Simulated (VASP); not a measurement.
# BiIr2: structure and properties in VASP, part 4 of 6

Wanted: the relaxed cell of BiIr2 and its properties. The cell is invented: it takes the structure of COD entry 9009054, PIr2 (space group 225 there), with some of its atoms replaced by other elements, volume scaled by an estimate. It may not be a known or stable phase.

VASP 6.6.1; vdW-DF-cx; plane waves and PAW (Bi_d, Ir); invented cell.

Still holding for the runs below: This run has no spin polarisation. Its electron count is odd, so without a moment it is a metal by construction. The k-mesh is coarse for a metal.

So far. Step 10 (Volume scan with vdW-DF-cx, volume scale 1): The run ends at a pressure of 0.04 GPa.

## 11. Volume scan with vdW-DF-cx, volume scale 1.02

INCAR

```
SYSTEM = BiIr2
PREC = Accurate
ENCUT = 400
EDIFF = 1E-06
NELM = 100
ISMEAR = 0
SIGMA = 0.05
LREAL = .FALSE.
ALGO = Normal
GGA = CX
AGGAC = 0
LUSE_VDW = .TRUE.
LASPH = .TRUE.
NBANDS = 22
LORBIT = 11
LWAVE = .FALSE.
LCHARG = .FALSE.
ISIF = 2
```

POSCAR

```
BiIr2
1.0
    0.0000000000      3.1095259027      3.1095259027
    3.1095259027      0.0000000000      3.1095259027
    3.1095259027      3.1095259027      0.0000000000
Bi Ir
1 2
Direct
    0.0000000000      0.0000000000      0.0000000000
    0.2500000000      0.2500000000      0.2500000000
    0.7500000000      0.7500000000      0.7500000000
```

KPOINTS

```
Automatic mesh
0
Gamma
6 6 6
0 0 0
```

Potentials, in the order of the species: Bi_d and Ir (PBE family, release 64).

On the command line:

```sh
mpirun -np 1 vasp_std
```

Output:

```text
[... set-up lines as in an earlier step ...]
 entering main loop
       N       E                     dE             d eps       ncg     rms          rms(c)
DAV:   1     0.325897130716E+03    0.32590E+03   -0.13187E+04   704   0.140E+03
DAV:   2     0.123905676593E+02   -0.31351E+03   -0.29838E+03   704   0.449E+02
DAV:   3    -0.118032449771E+02   -0.24194E+02   -0.23149E+02   842   0.140E+02
DAV:   4    -0.124681890497E+02   -0.66494E+00   -0.66407E+00   816   0.248E+01
[...]
DAV:  11    -0.120130237247E+02   -0.33662E-05   -0.19092E-05   866   0.496E-02    0.973E-03
DAV:  12    -0.120130223199E+02    0.14048E-05   -0.33505E-06   818   0.235E-02    0.223E-03
DAV:  13    -0.120130225163E+02   -0.19639E-06   -0.27316E-07   520   0.582E-03
   1 F= -.12013023E+02 E0= -.12012317E+02  d E =-.141047E-02
```

Wall time 30 s (1 MPI rank of AMD EPYC 9R14 (Zen 4), shared host); peak memory 0.33 GiB.

OUTCAR, selected parts (step 11):

```text
  Total       -1.2747599     -1.2747599     -1.2747599     -0.0000000      0.0000000      0.0000000
  in kB      -33.9645952    -33.9645952    -33.9645952     -0.0000000      0.0000000      0.0000000
  external PRESSURE =     -33.9645952 kB  Pullay stress =       0.0000000 kB

 POSITION                                       TOTAL-FORCE (eV/Angst)
 -----------------------------------------------------------------------------------
      0.00000      0.00000      0.00000         0.000000      0.000000      0.000000
      1.55476      1.55476      1.55476        -0.000000     -0.000000     -0.000000
      4.66429      4.66429      4.66429         0.000000      0.000000      0.000000
 -----------------------------------------------------------------------------------
    total drift:                                0.000000     -0.000000     -0.000000

  FREE ENERGIE OF THE ION-ELECTRON SYSTEM (eV)
  ---------------------------------------------------
  free  energy   TOTEN  =       -12.0130225163 eV

  energy  without entropy=      -12.0116120427  energy(sigma->0) =      -12.01231728

[... 1 part as in an earlier step ...]

[... 2 further parts left out ...]
[key lines of the parts left out:]
E-fermi :   7.9126
```

The pressure falls from 0.04 to -3.40 GPa.

The run ends at a pressure of -3.40 GPa.

## 12. Volume scan with vdW-DF-cx, volume scale 1.04

INCAR is that of step 11.

POSCAR

```
BiIr2
1.0
    0.0000000000      3.1297181952      3.1297181952
    3.1297181952      0.0000000000      3.1297181952
    3.1297181952      3.1297181952      0.0000000000
Bi Ir
1 2
Direct
    0.0000000000      0.0000000000      0.0000000000
    0.2500000000      0.2500000000      0.2500000000
    0.7500000000      0.7500000000      0.7500000000
```

KPOINTS is that of step 11.

On the command line:

```sh
mpirun -np 1 vasp_std
```

Output:

```text
[... set-up lines as in an earlier step ...]
 entering main loop
       N       E                     dE             d eps       ncg     rms          rms(c)
DAV:   1     0.326828876471E+03    0.32683E+03   -0.13459E+04   704   0.139E+03
DAV:   2     0.121282597482E+02   -0.31470E+03   -0.29909E+03   710   0.441E+02
DAV:   3    -0.117780207288E+02   -0.23906E+02   -0.22690E+02   844   0.136E+02
DAV:   4    -0.124339246082E+02   -0.65590E+00   -0.65471E+00   840   0.245E+01
[...]
DAV:  11    -0.119770812217E+02   -0.39463E-05   -0.20745E-05   818   0.476E-02    0.746E-03
DAV:  12    -0.119770798373E+02    0.13844E-05   -0.36828E-06   822   0.240E-02    0.196E-03
DAV:  13    -0.119770801177E+02   -0.28043E-06   -0.32102E-07   520   0.534E-03
   1 F= -.11977080E+02 E0= -.11976374E+02  d E =-.141137E-02
```

It took 31 s on 1 MPI rank; peak memory 0.32 GiB.

OUTCAR, selected parts (step 12):

```text
  Total       -2.4630597     -2.4630597     -2.4630597     -0.0000000     -0.0000000      0.0000000
  in kB      -64.3635247    -64.3635247    -64.3635247     -0.0000000     -0.0000000      0.0000000
  external PRESSURE =     -64.3635247 kB  Pullay stress =       0.0000000 kB

 POSITION                                       TOTAL-FORCE (eV/Angst)
 -----------------------------------------------------------------------------------
      0.00000      0.00000      0.00000         0.000000     -0.000000      0.000000
      1.56486      1.56486      1.56486        -0.000000      0.000000      0.000000
      4.69458      4.69458      4.69458         0.000000     -0.000000     -0.000000
 -----------------------------------------------------------------------------------
    total drift:                                0.000000     -0.000000     -0.000000

  FREE ENERGIE OF THE ION-ELECTRON SYSTEM (eV)
  ---------------------------------------------------
  free  energy   TOTEN  =       -11.9770801177 eV

  energy  without entropy=      -11.9756687492  energy(sigma->0) =      -11.97637443

[... 1 part as in an earlier step ...]

[... 2 further parts left out ...]
[key lines of the parts left out:]
E-fermi :   7.6481
```

The pressure falls from -3.40 to -6.44 GPa.

The run ends at a pressure of -6.44 GPa.

## 13. Volume scan with vdW-DF-cx, volume scale 1.06

A prediction first. A parabola through the 6 pressures of evenly scaled cells so far, P = 0.03 -184.1 t +501 t² GPa with t = ln(V/V₁) and V₁ the volume at scale 1, gives -9.00 GPa at t = +0.0583.

INCAR is that of step 12.

POSCAR

```
BiIr2
1.0
    0.0000000000      3.1496532434      3.1496532434
    3.1496532434      0.0000000000      3.1496532434
    3.1496532434      3.1496532434      0.0000000000
Bi Ir
1 2
Direct
    0.0000000000      0.0000000000      0.0000000000
    0.2500000000      0.2500000000      0.2500000000
    0.7500000000      0.7500000000      0.7500000000
```

KPOINTS is that of step 12.

On the command line:

```sh
mpirun -np 1 vasp_std
```

Output:

```text
[... set-up lines as in an earlier step ...]
 entering main loop
       N       E                     dE             d eps       ncg     rms          rms(c)
DAV:   1     0.322831918702E+03    0.32283E+03   -0.13209E+04   704   0.139E+03
DAV:   2     0.133342280994E+02   -0.30950E+03   -0.29560E+03   710   0.440E+02
DAV:   3    -0.116181715507E+02   -0.24952E+02   -0.23425E+02   850   0.137E+02
DAV:   4    -0.123776024910E+02   -0.75943E+00   -0.75736E+00   808   0.267E+01
[...]
DAV:  11    -0.119201613365E+02   -0.48512E-05   -0.24812E-05   860   0.464E-02    0.718E-03
DAV:  12    -0.119201595562E+02    0.17803E-05   -0.52116E-06   872   0.287E-02    0.227E-03
DAV:  13    -0.119201598635E+02   -0.30726E-06   -0.32165E-07   538   0.524E-03
   1 F= -.11920160E+02 E0= -.11919453E+02  d E =-.141319E-02
```

The job ended after 30 s (1 MPI rank; peak memory 0.33 GiB).

Parts of OUTCAR (step 13):

```text
  Total       -3.5530376     -3.5530376     -3.5530376     -0.0000000      0.0000000      0.0000000
  in kB      -91.0945015    -91.0945015    -91.0945015     -0.0000000      0.0000000      0.0000000
  external PRESSURE =     -91.0945015 kB  Pullay stress =       0.0000000 kB

 POSITION                                       TOTAL-FORCE (eV/Angst)
 -----------------------------------------------------------------------------------
      0.00000      0.00000      0.00000        -0.000000      0.000000     -0.000000
      1.57483      1.57483      1.57483        -0.000000     -0.000000     -0.000000
      4.72448      4.72448      4.72448         0.000000     -0.000000      0.000000
 -----------------------------------------------------------------------------------
    total drift:                                0.000000     -0.000000     -0.000000

  FREE ENERGIE OF THE ION-ELECTRON SYSTEM (eV)
  ---------------------------------------------------
  free  energy   TOTEN  =       -11.9201598635 eV

  energy  without entropy=      -11.9187466743  energy(sigma->0) =      -11.91945327

[... 1 part as in an earlier step ...]

[... 2 further parts left out ...]
[key lines of the parts left out:]
E-fermi :   7.3940
```

The pressure falls from -6.44 to -9.11 GPa. The parabola predicted -9.00 GPa, +0.11 GPa off.

## 14. Side by side

Times are for 1 MPI rank of AMD EPYC 9R14 (Zen 4), shared host. The runs compared:

```csv
no.,volume scale,energy above the lowest point (meV/atom),pressure (GPa),time,memory (GiB)
1,0.94,46.72,13.35,25 s,0.3
2,0.96,20.06,8.359,25 s,0.3
3,0.98,4.93,3.941,25 s,0.3
4,1,0,0.04379,25 s,0.3
5,1.02,4.03,-3.396,30 s,0.33
6,1.04,16.01,-6.436,31 s,0.32
7,1.06,34.99,-9.109,30 s,0.33
```

## 15. Fit for vdW-DF-cx

This step: Birch-Murnaghan fit, vdW-DF-cx; plane waves and PAW; invented cell (VASP 6.6.1).

This step runs nothing: it gathers the runs above.

Numbers from this step:

| Property | Result |
| --- | --- |
| pressure derivative of the bulk modulus | 5.249 |
| r.m.s. error of the fit | 4.21e-6 eV/atom |
| minimum inside the sampled range | yes |
| bulk modulus | 182.4 GPa |
| equilibrium volume of the fit | 19.66 Å³/atom |

Energy above the fitted minimum against volume:

```csv
volume (Å³/atom),energy above the fitted minimum (eV/atom)
18.472,0.0467
18.865,0.0201
19.258,0.00494
19.651,1.3e-5
20.044,0.00404
20.437,0.0160
20.830,0.0350
```

The fitted volume lies +0.06 % from the relaxed one.

(Continued in part 5 of 6.)

[Lines on the potential files, build, host, timing and source positions are cut from VASP's logs without a mark.]

[Logs are printed without paths, hosts, clocks, repeated set-up lines and the standing remarks that a program may print on its own settings, such as how far it seeks lower states.]

[Hosts, paths, dates, database ids (printed as entryN), source tags and the programs' standing remarks are cut or masked in the printed files.]

[A measured line is paired with the nearest computed mode of its activity, which favours agreement.]

[In band tables of VASP the shares of atoms and orbitals are scaled to a sum of 1 inside the atoms' spheres.]
